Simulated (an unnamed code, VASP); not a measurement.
**In2O: VASP beside the unnamed code**

Wanted: the spread between two codes on one cell, functional and k mesh. The cell is generated by rule, not measured, and may not be a known phase. Of the first pair: The two relaxations start from unlike cells of this crystal (the structure described is the unnamed code's start), so only their ends are compared.

Program: the unnamed code. Level of theory: plane waves, with VASP 6.6.1 beside it; PBE with D4. Results are calculated unless marked as measured.

**1. The starting structure**

Symmetry: Fm-3m, No. 225, cubic system. The conventional cell has a = 5.617 Å, b = 5.617 Å, c = 5.617 Å, α = 90.00°, β = 90.00°, γ = 90.00°. Nearest to In lie 4 O at 2.43 Å. Nearest to O lie 8 In at 2.43 Å. Farther neighbours and most contacts between anions are not listed.

As a file:

```xyz
3
Lattice="0.0000 2.8083 2.8083 2.8083 0.0000 2.8083 2.8083 2.8083 0.0000" Properties=species:S:1:pos:R:3 pbc="T T T"
In    1.4041    1.4041    1.4041
In    4.2124    4.2124    4.2124
O     0.0000    0.0000    0.0000
```

**2. VASP: relaxation of cell and atoms, PBE with D4, pair 1**

The relaxed volume is the usual yardstick between codes: in a stiff, nearly cubic crystal its relative difference is about their pressure difference at one cell divided by the bulk modulus.

Lines of VASP's logs that name or quote its potential files are left out.

The input, INCAR:

```
SYSTEM = In2O
PREC = Accurate
ENCUT = 600
EDIFF = 1E-07
NELM = 120
ISMEAR = 0
SIGMA = 0.1
LREAL = .FALSE.
ALGO = Normal
GGA = PE
IVDW = 13
NBANDS = 22
LORBIT = 11
LWAVE = .FALSE.
LCHARG = .FALSE.
ISIF = 3
IBRION = 2
NSW = 80
EDIFFG = -0.005
LASPH = .TRUE.
GGA_COMPAT = .FALSE.
NELMIN = 4
KPAR = 2
```

The input, POSCAR:

```
In2O
1.0
    0.0000000000      3.1645838809      3.1645838809
    3.1645838809      0.0000000000      3.1645838809
    3.1645838809      3.1645838809      0.0000000000
In O
2 1
Direct
    0.2500000000      0.2500000000      0.2500000000
    0.7500000000      0.7500000000      0.7500000000
    0.0000000000      0.0000000000      0.0000000000
```

The input, KPOINTS:

```
Automatic mesh
0
Gamma
6 6 6
0 0 0
```

PAW data sets: In_d and O (PBE family, release 64).

On the command line:

```sh
> mpirun -np 2 vasp_std
```

Numbers of over 12 decimals in the logs are rounded to 6 here.

The program printed:

```text
[banner, memory and clock lines left out]
running    2 mpi-ranks, on    1 nodes
 distrk:  each k-point on    1 cores,    2 groups
 distr:  one band on    1 cores,    1 groups

 POSCAR found type information on POSCAR InO
 POSCAR found :  2 types and       3 ions
 LDA part: xc-table for (Slater+PW92), standard interpolation
 POSCAR, INCAR and KPOINTS ok, starting setup
 FFT: planning ... GRIDC
 FFT: planning ... GRID_SOFT
 FFT: planning ... GRID
 WAVECAR not read
 entering main loop
       N       E                     dE             d eps       ncg     rms          rms(c)
DAV:   1     0.286354900832E+03    0.28635E+03   -0.16858E+04   704   0.214E+03
DAV:   2     0.200529953768E+02   -0.26630E+03   -0.25449E+03   734   0.454E+02
DAV:   3    -0.121343982017E+02   -0.32187E+02   -0.29900E+02   902   0.153E+02
DAV:   4    -0.133764426469E+02   -0.12420E+01   -0.12399E+01   800   0.312E+01
DAV:   5    -0.134227548661E+02   -0.46312E-01   -0.46310E-01  1086   0.588E+00    0.986E+00
DAV:   6    -0.117818026018E+02    0.16410E+01   -0.13620E+01  1038   0.301E+01    0.102E+01
DAV:   7    -0.106645076462E+02    0.11173E+01   -0.23397E+00  1094   0.158E+01    0.250E+00
DAV:   8    -0.106221271437E+02    0.42381E-01   -0.47771E-01   756   0.401E+00    0.826E-01
DAV:   9    -0.106002271463E+02    0.21900E-01   -0.33765E-02  1062   0.163E+00    0.590E-01
DAV:  10    -0.105989628288E+02    0.12643E-02   -0.23244E-02  1050   0.132E+00    0.388E-01
DAV:  11    -0.105972605120E+02    0.17023E-02   -0.76930E-03  1086   0.839E-01    0.218E-01
DAV:  12    -0.105964947740E+02    0.76574E-03   -0.10943E-03   964   0.299E-01    0.506E-02
DAV:  13    -0.105965003442E+02   -0.55702E-05   -0.24388E-04   816   0.844E-02    0.189E-02
DAV:  14    -0.105965013281E+02   -0.98397E-06   -0.11042E-05   974   0.226E-02    0.863E-03
DAV:  15    -0.105965016956E+02   -0.36747E-06   -0.30784E-07   768   0.405E-03    0.494E-03
DAV:  16    -0.105965014361E+02    0.25952E-06   -0.32053E-07   782   0.562E-03    0.188E-03
DAV:  17    -0.105965014790E+02   -0.42907E-07   -0.12328E-07   604   0.214E-03
   1 F= -.11426599E+02 E0= -.11423136E+02  d E =-.114266E+02
 curvature:   0.00 expect dE= 0.000E+00 dE for cont linesearch  0.000E+00
 trial: gam= 0.00000 g(F)=  0.177E-44 g(S)=  0.152E-03 ort = 0.000E+00 (trialstep = 0.100E+01)
 search vector abs. value=  0.152E-03
 bond charge predicted
       N       E                     dE             d eps       ncg     rms          rms(c)
DAV:   1    -0.106011250022E+02   -0.46236E-02   -0.64236E-02   836   0.397E+00    0.353E-01
DAV:   2    -0.105993620400E+02    0.17630E-02   -0.75264E-03   854   0.117E+00    0.222E-01
DAV:   3    -0.105985512884E+02    0.81075E-03   -0.18098E-03  1106   0.548E-01    0.102E-01
DAV:   4    -0.105983642413E+02    0.18705E-03   -0.56039E-04   924   0.322E-01    0.258E-02
DAV:   5    -0.105983583864E+02    0.58549E-05   -0.40537E-05   764   0.458E-02    0.176E-02
DAV:   6    -0.105983490237E+02    0.93627E-05   -0.69729E-06   846   0.233E-02    0.392E-03
DAV:   7    -0.105983485717E+02    0.45205E-06   -0.60540E-07   958   0.882E-03    0.267E-03
DAV:   8    -0.105983481185E+02    0.45322E-06   -0.10834E-07   550   0.285E-03    0.572E-04
DAV:   9    -0.105983481928E+02   -0.74363E-07   -0.27198E-08   388   0.271E-03
   2 F= -.11426672E+02 E0= -.11423167E+02  d E =-.730596E-04
 trial-energy change:   -0.000073  1 .order   -0.000075   -0.000152    0.000003
 step:   0.9785(harm=  0.9797)  dis= 0.00000  next Energy=   -11.426672 (dE=-0.731E-04)
 reached required accuracy - stopping structural energy minimisation
```

OUTCAR, selected parts (step 2):

```text
ion  position               nearest neighbor table
   1  0.250  0.250  0.250-   3 2.74   3 2.74   3 2.74   3 2.74   2 3.16   2 3.16   2 3.16   2 3.16
                             2 3.16   2 3.16
   2  0.750  0.750  0.750-   3 2.74   3 2.74   3 2.74   3 2.74   1 3.16   1 3.16   1 3.16   1 3.16
                             1 3.16   1 3.16
   3  0.000  0.000  0.000-   2 2.74   2 2.74   2 2.74   1 2.74   1 2.74   1 2.74   2 2.74   1 2.74

  LATTYP: Found a face centered cubic cell.
 ALAT       =     6.3291677618

 Subroutine GETGRP returns: Found 48 space group operations
 (whereof 48 operations were pure point group operations)

The static configuration has the point symmetry O_h .

 Found     16 irreducible k-points:

   k-points           NKPTS =     16   k-points in BZ     NKDIM =     16   number of bands    NBANDS=     22

   dimension x,y,z NGX =    36 NGY =   36 NGZ =   36
   dimension x,y,z NGXF=    72 NGYF=   72 NGZF=   72

   ENCUT  =  600.0 eV  44.10 Ry    6.64 a.u.   8.94  8.94  8.94*2*pi/ulx,y,z

   NELECT =      32.0000    total number of electrons

 k-points in reciprocal lattice and weights: Automatic mesh
   0.00000000  0.00000000  0.00000000       0.005
   0.16666667  0.00000000  0.00000000       0.037
   0.33333333  0.00000000  0.00000000       0.037
   0.50000000  0.00000000  0.00000000       0.019
   0.16666667  0.16666667  0.00000000       0.028
   0.33333333  0.16666667  0.00000000       0.111
   0.50000000  0.16666667  0.00000000       0.111
  -0.33333333  0.16666667  0.00000000       0.111
  -0.16666667  0.16666667  0.00000000       0.056
[...]
-0.33333333  0.33333333  0.16666667       0.111
  -0.33333333  0.50000000  0.16666667       0.056

 average (electrostatic) potential at core
       1 -94.9738       2 -94.9738       3 -68.8607

 E-fermi :   6.0649

 k-point     1 :       0.0000    0.0000    0.0000
  band No.  band energies     occupation
    ...
     11      -7.8255      2.00000
     12      -0.8208      2.00000
     13       3.6084      2.00000
     14       3.6084      2.00000
     15       3.6084      2.00000
     16       7.9650      0.00000
     17       8.0685      0.00000
     18       8.0685      0.00000
     19       8.0685      0.00000
     20      12.9343      0.00000
    ...

 k-point     2 :       0.1667    0.0000    0.0000
  band No.  band energies     occupation
    ...
     12      -0.7530      2.00000
     13       3.4181      2.00000
     14       3.5071      2.00000
     15       3.5071      2.00000
     16       6.0878      0.74636
     17       8.3412      0.00000
     18       8.3412      0.00000
     19      10.1046      0.00000
     20      12.2033      0.00000
     21      12.2033      0.00000
    ...

 k-point     3 :       0.3333    0.0000    0.0000
  band No.  band energies     occupation
    ...
     12      -0.5382      2.00000
     13       2.3940      2.00000
     14       3.3353      2.00000
     15       3.3353      2.00000
     16       5.8450      1.99813
     17       8.7992      0.00000
     18       8.7992      0.00000
     19      10.1974      0.00000
     20      11.4578      0.00000
     21      11.4578      0.00000
    ...

  DFT-D4 for vdW energy calculation

  Edisp (eV):   -0.82832

  Total      -0.00116    -0.00116    -0.00116    -0.00000     0.00000    -0.00000
  in kB      -0.02936    -0.02936    -0.02936    -0.00000     0.00000    -0.00000
  external pressure =       -0.03 kB  Pullay stress =        0.00 kB

  energy-cutoff  :      600.00
  volume of cell :       63.56
      direct lattice vectors                 reciprocal lattice vectors
     0.000000000  3.167443143  3.167443143    -0.157856030  0.157856030  0.157856030
     3.167443143  0.000000000  3.167443143     0.157856030 -0.157856030  0.157856030
     3.167443143  3.167443143 -0.000000000     0.157856030  0.157856030 -0.157856030

 POSITION                                       TOTAL-FORCE (eV/Angst)
 -----------------------------------------------------------------------------------
      1.58372      1.58372      1.58372        -0.000000      0.000000     -0.000000
      4.75116      4.75116      4.75116        -0.000000     -0.000000      0.000000
      0.00000      3.16744      3.16744         0.000000      0.000000      0.000000
 -----------------------------------------------------------------------------------
    total drift:                                0.000000      0.000000      0.000000

  FREE ENERGIE OF THE ION-ELECTRON SYSTEM (eV)
  ---------------------------------------------------
  free  energy   TOTEN  =       -11.4266720673 eV

  energy  without entropy=      -11.4196616405  energy(sigma->0) =      -11.42316685

 reached required accuracy - stopping structural energy minimisation

 total charge
# of ion       s       p       d       tot
------------------------------------------
    1        1.075   0.357   9.857  11.289
    2        1.075   0.357   9.857  11.289
    3        1.606   3.207   0.000   4.813
--------------------------------------------------
tot          3.755   3.921  19.714  27.391

[... 3 further parts left out ...]
```

CONTCAR:

```
In2O
   1.00000000000000
     0.0000000000000000    3.1674431425842586    3.1674431425842586
     3.1674431425842586    0.0000000000000000    3.1674431425842586
     3.1674431425842586    3.1674431425842586   -0.0000000000000000
  In              O
     2     1
Direct
     0.2500000000000000    0.2500000000000000    0.2500000000000000
     0.7500000000000000    0.7500000000000000    0.7500000000000000
     1.0000000000000000    0.0000000000000000    0.0000000000000000
```

**3. The unnamed code: relaxation of cell and atoms, PBE with D4, pair 1**

The unnamed code runs on its default PAW (the set named soft_2) files.

Its own start cell and the same functional, mesh and smearing now go to the unnamed code, which takes its cutoff from its data sets.

The input, input.yaml:

```yaml
crystal:
  lattice:
    - [0.0, 2.80827, 2.80827]
    - [2.80827, 0.0, 2.80827]
    - [2.80827, 2.80827, 0.0]
  atoms:
    - { symbol: In, position: [0.25, 0.25, 0.25] }
    - { symbol: In, position: [0.75, 0.75, 0.75] }
    - { symbol: O, position: [0.0, 0.0, 0.0] }
kpoints:
  mp_grid: { grid: [6, 6, 6] }
hamiltonian:
  xc: pbe
  dispersion: d4
scf:
  occupations: { method: gaussian, width: 0.1 }
output:
  forces: true
  stress: true
  eigenvalues: true
relax:
  adjacent_minimum: "off"
  f_tol: 0.05
  max_steps: 80
  cell: { stress_tol: 0.5 }
```

On the command line:

```sh
> dft run input.yaml --threads 8 --pin off --max-ram 14336MiB --backend cpu --events-out ev --progress --plain --runs-dir out
```

The program printed:

```text
The last accepted step is kept in <dir> (removed where the run ends without a failure and the disk answers)
Engine: dft, x86_64-unknown-linux-gnu
Pseudopotentials: kind: paw
Pseudopotential: In, paw, valence charge 13, recommended cutoff 420 eV (normal), In.paw
Pseudopotential: O, paw, valence charge 6, recommended cutoff 420 eV (normal), O.paw
Functional definition: PBE
  parameter kappa = 0.804
  parameter beta = 0.066725
  exchange = pbe_x(kappa = kappa, mu = beta*pi^2/3)
  correlation = pbe_c(beta = beta)
Crystal: 3 atoms, lattice volume = 44.294 Å³
Basis set: ecut = 420 eV, 893 PW (Γ), exchange–correlation on 54×54×54 points (8 copies of the dense FFT grid, shifted against one another)
Bands: 20, of which v1, the nominal top of the filled ones, is band 16 counted from 1 (15 counted from 0)
Symmetry: 48 space group operations
Space group: Fm-3m (ITA 225), of the structure as read, at distance tolerance 3.5e-5 Å
k-points: 16 of 216
Non-local potential: In, projectors of the file, l = 0: 2, l = 1: 2, l = 2: 2, l = 3: 2
Non-local potential: O, projectors of the file, l = 0: 2, l = 1: 2, l = 2: 1
PAW form: soft (Blöchl's): semilocal exchange-correlation on the pseudo side does not see the compensation charge
PAW one-centre angular grid: In, 590 points (default); XC on 64 Gauss nodes
PAW one-centre angular grid: O, 110 points (default); XC on 64 Gauss nodes
Initial density: superposition of atomic densities (neutral atoms: chi_scale 0, normalization atom), corrected by the library's trained network
Initial wavefunctions: pseudopotential atomic-orbital guess
Functional: x = pbe(κ = 0.804, μ = 0.219515), c = pbe(β = 0.066725)
SCF iter   1: F=—  HF=-11760.247454 eV  |F-HF|=—  |Δ(HF+E_count)|=         —  Δρ=9.86e-3  dr2=3.46e-2  ethr=1.77e-3  ⟨swp⟩=5.4  Hψ=1461  notcnv=0
preconditioner: auto → none  [insulator: Δε(μ)=0.124 eV  Ē_g=15.984 eV  σ=0.100 eV  W_gap=0.57  n_scr=14 (ndim 8)  ℏωp=31.6 eV  f_vac=0.000  D(μ)=0.87/eV (n_scr^D=0)  ε∞_Penn≈4.9]
SCF iter   2: F=—  HF=-11760.240676 eV  |F-HF|=—  |Δ(HF+E_count)|=   6.78e-3  Δρ=2.96e-3  dr2=3.21e-3  ethr=1.08e-4  ⟨swp⟩=1.4  Hψ=461  notcnv=0
SCF iter   3: F=—  HF=-11760.240462 eV  |F-HF|=—  |Δ(HF+E_count)|=   2.14e-4  Δρ=4.24e-4  dr2=2.84e-5  ethr=1.00e-5  ⟨swp⟩=1.9  Hψ=467  notcnv=0
SCF iter   4: F=—  HF=-11760.240485 eV  |F-HF|=—  |Δ(HF+E_count)|=   2.38e-5  Δρ=8.91e-5  dr2=2.69e-6  ethr=8.87e-8  ⟨swp⟩=2.0  Hψ=561  notcnv=0
SCF iter   5: F=—  HF=-11760.240484 eV  |F-HF|=—  |Δ(HF+E_count)|=   1.07e-6  Δρ=2.38e-5  dr2=1.94e-7  ethr=8.41e-9  ⟨swp⟩=2.1  Hψ=489  notcnv=0
SCF iter   6: F=-11760.240484 eV  HF=-11760.240484 eV  |F-HF|=5.53e-10  |Δ(HF+E_count)|=   5.13e-8  Δρ=3.08e-6  dr2=2.44e-9  ethr=3.13e-10  ⟨swp⟩=5.0  Hψ=1336  notcnv=0
SCF 1 converged in 6 iterations: F = -11760.240484 eV  dr2 = 2.44e-9
  greatest PAW one-centre occupation: 0.983 electrons in one spin orbital (limit 2), on the In atom at site 1 (counted from 0), in its partial waves of l = 2
relax step   1: F+E_penalty+E_count = -11760.24048426 eV  Δ(F+E_penalty+E_count) = +0.000e0 eV  max|allowed force component| = 5.551e-17 eV/Å  Δτ_max = 0.0000 Å  P = +39.783 GPa  Ω = 44.294 Å³  (6 SCF iters, dr2 threshold 1.00e-7 eV, accepted)
[...]
relax step   6: F+E_penalty+E_count = -11761.92469286 eV  Δ(F+E_penalty+E_count) = -1.244e-1 eV  max|allowed force component| = 4.472e-17 eV/Å  Δτ_max = 0.0000 Å  P = +2.657 GPa  Ω = 60.522 Å³  stress off target by 2.66e0 GPa  SCF on the basis re-selected at this cell (its energy is not comparable with the rows above)  (7 SCF iters)
[...]
relax step   7: F+E_penalty+E_count = -11761.94401837 eV  Δ(F+E_penalty+E_count) = -1.933e-2 eV  max|allowed force component| = 7.016e-17 eV/Å  Δτ_max = 0.0000 Å  P = +0.721 GPa  Ω = 62.739 Å³  energy of the carried Pulay correction = -3.884e-3 eV  (5 SCF iters, dr2 threshold 3.00e-7 eV, accepted)
[...]
relax step   8: F+E_penalty+E_count = -11761.94388579 eV  Δ(F+E_penalty+E_count) = +1.326e-4 eV  max|allowed force component| = 4.086e-17 eV/Å  Δτ_max = 0.0000 Å  P = -0.097 GPa  Ω = 63.676 Å³  energy of the carried Pulay correction = -5.819e-3 eV  (4 SCF iters, dr2 threshold 3.00e-7 eV, accepted)
[...]
relax step   9: F+E_penalty+E_count = -11761.94979680 eV  Δ(F+E_penalty+E_count) = -5.911e-3 eV  max|allowed force component| = 6.168e-17 eV/Å  Δτ_max = 0.0000 Å  P = -0.074 GPa  Ω = 63.676 Å³  stress off target by 7.36e-2 GPa  SCF on the basis re-selected at this cell (its energy is not comparable with the rows above)  (5 SCF iters)
basis re-selected at this cell: Δ(F+E_penalty+E_count) = -5.911e-3 eV, ΔP = +0.023 GPa vs the last step (what re-selecting the basis moved, of the pressure what is left beyond the Pulay correction that the steps carried, after the strain that the cell walked since its last selection, with what the two solves' SCF thresholds leave and, on support functions, any second-order correction that the steps lacked; it is no m [...]
SCF converged after 5 iterations
Free energy (F): -11761.949797 eV
Harris-Foulkes:  -11761.949797 eV  (|F-HF|=3.93e-10)
Internal energy: -11761.942762 eV  (E = F + TS)
E sigma→0 (E₀):  -11761.946280 eV
Entropy (-TS):   -0.007034 eV (-2.345 meV/atom)
Fermi energy:    8.664037 eV
--- Per-component energies (eV) ---
  E_band       = -72.965000
  E_kinetic    = 652.514514
  E_local      = -2574.879126  (includes V_loc(G=0)·N_el)
  E_nonlocal   = 780.405075
  E_hartree    = 995.192074
  E_xc         = -505.705289
  E_vxc        = -293.596922  (∫ρ·V_xc dr)
  E_paw        = -8458.467373  (= ΣΔE_a)
  E_vpaw       = -627.796635  (= ΣTr[D̂ρ^β])
  E_aug_tail   = 0.002336  (compensation charges beyond the density's cutoff)
  E_ewald      = -2650.177477
  E_disp       = -0.827497  (pairwise vdW)
  E_smearing   = -0.007034  (= −TS)
  E_closure    = -0.000000  (closes the sum)
  Σ components = -11761.949797   (vs F -11761.949797, Δ=0.00e0)
--- Forces (eV/Å), atoms counted from 1 ---
  atom   1  In     0.00000000    -0.00000000    -0.00000000
  atom   2  In    -0.00000000     0.00000000     0.00000000
  atom   3  O     -0.00000000     0.00000000     0.00000000
  max |Σ_I F_I| component: 3.70e-17 eV/Å
--- Stress (GPa, compression-positive) ---
       -0.073589       0.000000       0.000000
        0.000000      -0.073589      -0.000000
        0.000000      -0.000000      -0.073589
  P = ⅓ Tr σ = -0.0736 GPa (-0.736 kbar)
--- Band table (eV; the first three rows and the last of 16) ---
  k-point 0: bands = [... 12 lower, 6.2149, 6.2149, 6.2149, 10.5524, 10.6716, 10.6716, 10.6716, 15.5297]
  k-point 1: bands = [... 12 lower, 6.0246, 6.1140, 6.1140, 8.6860, 10.9434, 10.9434, 12.6969, 14.7996]
  k-point 2: bands = [... 12 lower, 4.9998, 5.9428, 5.9428, 8.4448, 11.4004, 11.4004, 12.7931, 14.0532]
  k-point 15: bands = [... 12 lower, 3.9417, 4.8011, 7.8551, 8.0741, 8.5913, 9.9977, 12.2664, 15.2424]
--- Relaxed structure (7 steps of the walk, 7 accepted, 2 SCFs on fresh bases) ---
  F+E_penalty+E_count = -11761.94979680 eV   max|allowed force component| = 6.168e-17 eV/Å   (the final SCF, on the basis selected at the relaxed cell)
  cell:  # Å, volume = 63.6761 Å³
    - [0, 3.169438, 3.169438]
    - [3.169438, 0, 3.169438]
    - [3.169438, 3.169438, 0]
  atoms:
    - { symbol: In, position: [0.25, 0.25, 0.25] }
    - { symbol: In, position: [0.75, 0.75, 0.75] }
    - { symbol: O, position: [0, 0, 0] }
```

Wall time 1.9 s (8 threads of Intel Xeon Platinum 8488C (Sapphire Rapids), shared host); peak memory 0.42 GiB.

**4. Side by side**

Known differences besides the potentials themselves: the cutoff is 420 eV in the unnamed code and 600 eV in VASP; the unnamed code adds a Pulay correction to the stress that steers its cell, VASP none. Total energies have different zeros and are not compared.

The two programs side by side:

```
                                         quantity  unnamed  VASP  difference
                                      volume (Å³)   63.68  63.56     +0.19 %
edge a after relaxation, in the typed setting (Å)   4.482  4.479     +0.06 %
```

(Part 1 of 2 ends here.)

[Lines on the potential files, build, host, timing and source positions are cut from VASP's logs without a mark.]

[Logs are printed without paths, hosts, clocks, repeated set-up lines and the standing remarks that a program may print on its own settings, such as how far it seeks lower states.]

[Hosts, paths, dates, database ids (printed as entryN), source tags and the programs' standing remarks are cut or masked in the printed files.]

[VASP runs that did not converge can be left out without a line of their own.]
